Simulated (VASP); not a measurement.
Output of a VASP run:

### OUTCAR
```
 ion  position               nearest neighbor table
   1  0.000  0.000  0.000-   3 2.51   2 2.55   2 2.55   2 2.55   3 2.57   3 2.57
   2  0.333  0.667  0.220-   1 2.55   1 2.55   1 2.55
   3  0.675  0.325  0.780-   1 2.51   1 2.57   1 2.57
  LATTYP: Found a hexagonal cell.
 ALAT       =     3.6484800488
 C/A-ratio  =     1.7971988786
 Subroutine PRICEL returns:
 Original cell was already a primitive cell.
 Subroutine GETGRP returns: Found  2 space group operations
The static configuration has the point symmetry C_1h.
The dynamic configuration has the point symmetry C_1h.
 Subroutine INISYM returns: Found  2 space group operations
 Subroutine IBZKPT returns following result:
 Found     47 irreducible k-points:

 Following reciprocal coordinates:
            Coordinates               Weight
  0.000000  0.000000  0.000000      1.000000
  0.166667 -0.000000  0.000000      4.000000
 -0.166667  0.166667  0.000000      2.000000
  0.333333 -0.000000  0.000000      4.000000
 -0.333333  0.333333  0.000000      2.000000
  0.500000  0.000000  0.000000      2.000000
  0.500000  0.500000  0.000000      1.000000
  0.166667  0.166667  0.000000      2.000000
 -0.166667  0.333333  0.000000      4.000000
  0.333333  0.166667  0.000000      4.000000
 -0.166667  0.500000  0.000000      4.000000
  0.500000  0.333333  0.000000      4.000000
  0.333333  0.333333  0.000000      2.000000
  0.000000  0.000000  0.250000      2.000000
  0.166667 -0.000000  0.250000      4.000000
 -0.000000  0.166667  0.250000      4.000000
 -0.166667  0.166667  0.250000      2.000000
  0.166667 -0.166667  0.250000      2.000000
  0.333333 -0.000000  0.250000      4.000000
 -0.000000  0.333333  0.250000      4.000000
 -0.333333  0.333333  0.250000      2.000000
  0.333333 -0.333333  0.250000      2.000000
  0.500000  0.000000  0.250000      4.000000
  0.500000  0.500000  0.250000      2.000000
  0.166667  0.166667  0.250000      4.000000
 -0.166667  0.333333  0.250000      4.000000
  0.166667 -0.333333  0.250000      4.000000
  0.333333  0.166667  0.250000      4.000000
 -0.166667  0.500000  0.250000      4.000000
  0.500000  0.333333  0.250000      4.000000
 -0.333333 -0.166667  0.250000      4.000000
  0.166667  0.500000  0.250000      4.000000
  0.500000 -0.333333  0.250000      4.000000
  0.333333  0.333333  0.250000      4.000000
  0.000000  0.000000  0.500000      1.000000
  0.166667 -0.000000  0.500000      4.000000
 -0.166667  0.166667  0.500000      2.000000
  0.333333 -0.000000  0.500000      4.000000
 -0.333333  0.333333  0.500000      2.000000
  0.500000  0.000000  0.500000      2.000000
   k-points           NKPTS =     47   k-points in BZ     NKDIM =     47   number of bands    NBANDS=     15
   number of dos      NEDOS =    301   number of ions     NIONS =      3
   total plane-waves  NPLWV =  37632
   dimension x,y,z NGX =    28 NGY =   28 NGZ =   48
   dimension x,y,z NGXF=    56 NGYF=   56 NGZF=   96
   ions per type =               1   2
   PREC   = accura    normal or accurate (medium, high low for compatibility)
   ISTART =      0    job   : 0-new  1-cont  2-samecut
   ICHARG =      2    charge: 1-file 2-atom 10-const
   ISPIN  =      1    spin polarized calculation?
   LNONCOLLINEAR =      F non collinear calculations
   LSORBIT =      F    spin-orbit coupling
   INIWAV =      1    electr: 0-lowe 1-rand  2-diag
   ENCUT  =  480.0 eV  35.28 Ry    5.94 a.u.   6.52  6.52 11.71*2*pi/ulx,y,z
   NELM   =    100;   NELMIN=  2; NELMDL= -5     # of ELM steps
   EDIFF  = 0.1E-06   stopping-criterion for ELM
   LREAL  =      F    real-space projection
   NLSPLINE    = F    spline interpolate recip. space projectors
   LMAXMIX     =    6 max onsite mixed and CHGCAR
   VOSKOWN=      0    Vosko Wilk Nusair interpolation
   EDIFFG = 0.1E-05   stopping-criterion for IOM
   NSW    =      0    number of steps for IOM
...
```

OSZICAR:
```
       N       E                     dE             d eps       ncg     rms          rms(c)
DAV:   1     0.940507214068E+02    0.94051E+02   -0.10591E+04  1450   0.121E+03
DAV:   2    -0.186782270020E+02   -0.11273E+03   -0.10990E+03  1837   0.247E+02
DAV:   3    -0.247109261090E+02   -0.60327E+01   -0.60194E+01  1956   0.528E+01
DAV:   4    -0.247958499433E+02   -0.84924E-01   -0.84882E-01  1945   0.716E+00
DAV:   5    -0.247978761769E+02   -0.20262E-02   -0.20261E-02  1959   0.100E+00    0.485E+01
DAV:   6    -0.230208964486E+02    0.17770E+01   -0.59144E+00  1697   0.121E+01    0.367E+01
DAV:   7    -0.229784831755E+02    0.42413E-01   -0.18175E+00  1879   0.845E+00    0.355E+00
DAV:   8    -0.229168839888E+02    0.61599E-01   -0.31170E-01  1634   0.347E+00    0.182E+00
DAV:   9    -0.229146892731E+02    0.21947E-02   -0.30348E-02  2135   0.114E+00    0.891E-01
DAV:  10    -0.229147068286E+02   -0.17555E-04   -0.30561E-03  1914   0.315E-01    0.304E-01
DAV:  11    -0.229148158017E+02   -0.10897E-03   -0.60504E-04  2039   0.148E-01    0.318E-01
DAV:  12    -0.229147913406E+02    0.24461E-04   -0.10759E-04  1914   0.574E-02    0.915E-02
DAV:  13    -0.229147942699E+02   -0.29293E-05   -0.11071E-05  1858   0.235E-02    0.174E-02
DAV:  14    -0.229147953620E+02   -0.10920E-05   -0.16540E-06  2006   0.944E-03    0.764E-03
DAV:  15    -0.229147953878E+02   -0.25885E-07   -0.15537E-07  1654   0.299E-03
   1 F= -.22914795E+02 E0= -.22914795E+02  d E =-.226873E-20
```

OUTCAR:
```
------------------------ aborting loop because EDIFF is reached ----------------------------------------
  FORCE on cell =-STRESS in cart. coord.  units (eV):
  Direction    XX          YY          ZZ          XY          YZ          ZX
  --------------------------------------------------------------------------------------
  Total       -0.1945782      0.1524611      0.0445874      0.0000000     -0.5569768      0.0000000
  in kB       -4.1242217      3.2315212      0.9450624      0.0000000    -11.8055159      0.0000000
  external PRESSURE =       0.0174540 kB  Pullay stress =       0.0000000 kB
  volume of cell :       75.59
      direct lattice vectors                 reciprocal lattice vectors
     1.824240119 -3.159676353  0.000000000     0.274086725 -0.158244055  0.000000000
     1.824240119  3.159676353  0.000000000     0.274086725  0.158244055  0.000000000
     0.000000000  0.000000000  6.557044252     0.000000000  0.000000000  0.152507740
 POSITION                                       TOTAL-FORCE (eV/Angst)
 -----------------------------------------------------------------------------------
      0.00000      0.00000      0.00000         0.000000     -0.093089      0.021512
      1.82424      1.05323      1.44212         0.000000     -0.147337     -0.010929
      1.82424     -1.10323      5.11493         0.000000      0.240426     -0.010582
 -----------------------------------------------------------------------------------
    total drift:                                0.000000      0.000142     -0.000017
  FREE ENERGIE OF THE ION-ELECTRON SYSTEM (eV)
  ---------------------------------------------------
  free  energy   TOTEN  =       -22.9147953878 eV

  energy  without entropy=      -22.9147953878  energy(sigma->0) =      -22.91479539
```
(Selected blocks of OUTCAR.)

POSCAR:
```
HfS2
1
    1.8242401190    -3.1596763528     0.0000000000
    1.8242401190     3.1596763528     0.0000000000
    0.0000000000     0.0000000000     6.5570442523
Hf S
1 2
Direct
  0.0000000000   0.0000000000   0.0000000000
  0.3333330000   0.6666670000   0.2199338795
  0.6745792028   0.3254207972   0.7800661205
```

Question: Reconstruct the remaining input files.

Answer: This is not unique; one that fits is the input of the run itself, PBE GGA, plane waves, VASP's PBE PAW potentials (set 64).

### KPOINTS
```
Automatic mesh
0
G
 6 6 4
```

INCAR:
```
! general
SYSTEM =HfS2
PREC   =Accurate
ENCUT  =480
LREAL  =.FALSE.
LASPH  =.TRUE.

! electronic loop
EDIFF  =1E-7
NELM   =100
ALGO   =Normal
LMAXMIX=6

! smearing
ISMEAR =0
SIGMA  =0.05

! functional
GGA    =PE

! ions
ISIF   =2

! output
LWAVE  =.FALSE.
LCHARG =.FALSE.
```

POTCAR, in this order: Hf_pv S (PBE.64 set). Program: vasp_std.

Without a dispersion term in the relaxation, distances and binding between the weakly bound layers, chains or molecules are unreliable, and so is what depends on them.

The compound is HfS2 in the 1T layered structure. This cell was strained or had an atom moved on purpose.
